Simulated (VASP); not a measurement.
Computed with r2SCAN+rVV10, VASP's PBE PAW potentials (set 64) (plane waves; VASP 6.6.1).

Input for VASP

### POSCAR
```
Mo
1.0
 -1.5750000000   1.5750000000   1.5750000000
  1.5750000000  -1.5750000000   1.5750000000
  1.5750000000   1.5750000000  -1.5750000000
Mo
1
Cart
  0.0000000000   0.0000000000   0.0000000000
```

File KPOINTS:
```
Automatic mesh
0
Gamma
15 15 15
0 0 0
```

**INCAR**
```
# general
SYSTEM   = Mo
PREC     = Accurate
ENCUT    = 520
LREAL    = F
LASPH    = T

# electronic loop
EDIFF    = 1E-6
NELM     = 100
ALGO     = Normal
LMAXMIX  = 4
LMIXTAU  = T

# smearing
ISMEAR   = 1
SIGMA    = 0.1

# functional
METAGGA  = R2SCAN
LUSE_VDW = T
BPARAM   = 11.95
CPARAM   = 0.0093

# ions
IBRION   = 2
NSW      = 60
ISIF     = 3
EDIFFG   = -0.01

# output
LWAVE    = F
LCHARG   = F
```

POTCAR, in this order: Mo_sv (PBE.64 set). Program: vasp_std.

The run wrote:

**OSZICAR**
```
       N       E                     dE             d eps       ncg     rms          rms(c)
DAV:   1     0.729275608099E+02    0.72928E+02   -0.85760E+03  2672   0.134E+03
DAV:   2    -0.308623308691E+02   -0.10379E+03   -0.10054E+03  2895   0.353E+02
DAV:   3    -0.322031613989E+02   -0.13408E+01   -0.13263E+01  3054   0.402E+01
DAV:   4    -0.322072585453E+02   -0.40971E-02   -0.40960E-02  2891   0.254E+00
DAV:   5    -0.322072806834E+02   -0.22138E-04   -0.22139E-04  3090   0.185E-01    0.184E+01
DAV:   6    -0.250745065173E+02    0.71328E+01   -0.42551E+00  2769   0.272E+01    0.198E+00
DAV:   7    -0.258837011028E+02   -0.80919E+00   -0.21037E-01  2712   0.565E+00    0.171E+00
DAV:   8    -0.253303588526E+02    0.55334E+00   -0.76754E-01  2964   0.100E+01    0.312E+00
DAV:   9    -0.257622081611E+02   -0.43185E+00   -0.23564E-01  2850   0.474E+00    0.121E+00
DAV:  10    -0.258517919276E+02   -0.89584E-01   -0.17942E-02  2832   0.161E+00    0.461E-01
DAV:  11    -0.258540128181E+02   -0.22209E-02   -0.29514E-03  2913   0.685E-01    0.504E-02
DAV:  12    -0.258538722894E+02    0.14053E-03   -0.17743E-04  2805   0.189E-01    0.238E-02
DAV:  13    -0.258539220544E+02   -0.49765E-04   -0.71804E-05  2712   0.130E-01    0.135E-02
DAV:  14    -0.258539243111E+02   -0.22566E-05   -0.42661E-05  2760   0.942E-02    0.561E-03
DAV:  15    -0.258539325597E+02   -0.82487E-05   -0.25200E-06  2852   0.240E-02    0.178E-03
DAV:  16    -0.258539311750E+02    0.13848E-05   -0.54544E-07  1434   0.849E-03    0.102E-03
DAV:  17    -0.258539315324E+02   -0.35745E-06   -0.96140E-08  1359   0.369E-03
   1 F= -.25853932E+02 E0= -.25853713E+02  d E =-.258539E+02
```

OUTCAR:
```
------------------------ aborting loop because EDIFF is reached ----------------------------------------
  FORCE on cell =-STRESS in cart. coord.  units (eV):
  Direction    XX          YY          ZZ          XY          YZ          ZX
  --------------------------------------------------------------------------------------
  Total       -0.0072249     -0.0072249     -0.0072249     -0.0000000     -0.0000000      0.0000000
  in kB       -0.7406935     -0.7406935     -0.7406935     -0.0000000     -0.0000000      0.0000000
  external PRESSURE =      -0.7406935 kB  Pullay stress =       0.0000000 kB
  volume of cell :       15.63
      direct lattice vectors                 reciprocal lattice vectors
    -1.575000000  1.575000000  1.575000000     0.000000000  0.317460317  0.317460317
     1.575000000 -1.575000000  1.575000000     0.317460317  0.000000000  0.317460317
     1.575000000  1.575000000 -1.575000000     0.317460317  0.317460317  0.000000000
 POSITION                                       TOTAL-FORCE (eV/Angst)
 -----------------------------------------------------------------------------------
      0.00000      0.00000      0.00000         0.000000      0.000000     -0.000000
 -----------------------------------------------------------------------------------
    total drift:                                0.000000     -0.000000      0.000000
  FREE ENERGIE OF THE ION-ELECTRON SYSTEM (eV)
  ---------------------------------------------------
  free  energy   TOTEN  =       -25.8539315324 eV

  energy  without entropy=      -25.8532768607  energy(sigma->0) =      -25.85371331

 reached required accuracy - stopping structural energy minimisation
```
(Selected blocks of OUTCAR.)

The compound is Mo in the bcc structure. The cell was free to relax at this level, but the starting cell already met the force criterion (EDIFFG), so the run stopped after one ionic step with the cell unchanged.
